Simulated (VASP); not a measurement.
A hop in Mo (bcc): Mo adatom between hollow sites of the close-packed face, in a supercell of 37 atoms. Nudged elastic band with 3 images between relaxed ends, without a climbing image, so the barrier is a lower bound. The numbers are results of PBE GGA, VASP's PBE PAW potentials (set 64) (plane waves; VASP), not measurements. Settings: PREC = Normal, LREAL = Auto, ISYM = 0, 400 eV cut-off, 3×3×1 Monkhorst-Pack mesh, first-order Methfessel-Paxton smearing of 0.10 eV, potentials Mo.

The cell holds a wide vacuum, so values per volume refer to the whole cell.

First end (POSCAR):

```
Mo37
1.0
     9.454250    0.000000    0.000000
     4.727125    6.685165    0.000000
     0.000000    0.000000   20.691462
Mo
37
Direct
     0.829804    0.334979    0.343344
     0.168352    0.335280    0.343383
     0.499078    0.335455    0.342432
     0.833094    0.666381    0.343676
     0.166137    0.669120    0.342861
     0.497622    0.669013    0.342815
     0.831279    0.001668    0.342871
     0.164557    0.003543    0.343656
     0.500025    0.001215    0.342910
     0.999292    0.001794    0.445330
     0.332062    0.001715    0.445291
     0.665184    0.002629    0.445213
     0.999081    0.335321    0.446065
     0.331743    0.335454    0.444404
     0.666217    0.335443    0.444432
     0.998436    0.668880    0.445292
     0.332510    0.667995    0.445255
     0.665645    0.668840    0.445284
     0.835361    0.335937    0.553733
     0.162301    0.335637    0.553735
     0.498958    0.335698    0.553636
     0.829928    0.673371    0.554641
     0.164244    0.668348    0.553703
     0.500608    0.668384    0.553715
     0.833414    0.002977    0.553705
     0.167563    0.998204    0.554705
     0.496946    0.002860    0.553712
     0.003107    0.995060    0.657452
     0.335901    0.994995    0.657501
     0.663180    0.007412    0.662889
     0.998845    0.336295    0.654091
     0.333719    0.335897    0.659548
     0.664141    0.335959    0.659553
     0.994713    0.677168    0.657488
     0.334681    0.664344    0.662993
     0.661814    0.677226    0.657498
     0.498790    0.336167    0.745063
```

Last end:

```
Mo37
1.0
     9.454250    0.000000    0.000000
     4.727125    6.685165    0.000000
     0.000000    0.000000   20.691462
Mo
37
Direct
     0.831818    0.335011    0.342947
     0.165039    0.337094    0.343696
     0.500152    0.335321    0.342942
     0.829678    0.668434    0.343387
     0.168405    0.668460    0.343355
     0.498775    0.668768    0.342390
     0.833279    0.000115    0.343730
     0.166579    0.002161    0.342881
     0.497664    0.002291    0.342899
     0.998508    0.002212    0.445286
     0.332688    0.001253    0.445218
     0.665729    0.002255    0.445276
     0.999462    0.335160    0.445340
     0.332198    0.335239    0.445343
     0.665240    0.336294    0.445273
     0.998955    0.668640    0.446065
     0.331433    0.668938    0.444467
     0.666152    0.668796    0.444421
     0.833435    0.336270    0.553737
     0.167793    0.331343    0.554680
     0.497149    0.336230    0.553692
     0.835400    0.669042    0.553733
     0.162065    0.669160    0.553738
     0.498784    0.669022    0.553683
     0.829894    0.006652    0.554584
     0.164175    1.001666    0.553700
     0.500771    0.001497    0.553647
    -0.005342    1.010369    0.657497
     0.334373    0.997756    0.662870
     0.661913    0.010179    0.657445
     1.002965    0.328099    0.657407
     0.335886    0.327958    0.657345
     0.663116    0.340631    0.662948
     0.998553    0.669438    0.654015
     0.333521    0.669104    0.659584
     0.663779    0.669157    0.659560
     0.498350    0.669986    0.745094
```

### Question
Predict the energy profile and the barrier.

### Answer

```
image  path length (Å)  E − E(first end) (eV)
-----  ---------------  ---------------------
0                 0.00                  0.000
1                 0.72                  0.275
2                 1.45                  0.523
3                 2.17                  0.268
4                 2.90                  0.001
```
The highest image is number 2 (counting the first end as 0), 1.45 Å along the path. The barrier is 0.52 eV forward and 0.52 eV back; the ends differ by 0.00 eV.

The cell is a thin slab with vacuum, built from Mo (bcc): Mo adatom between hollow sites of the close-packed face.
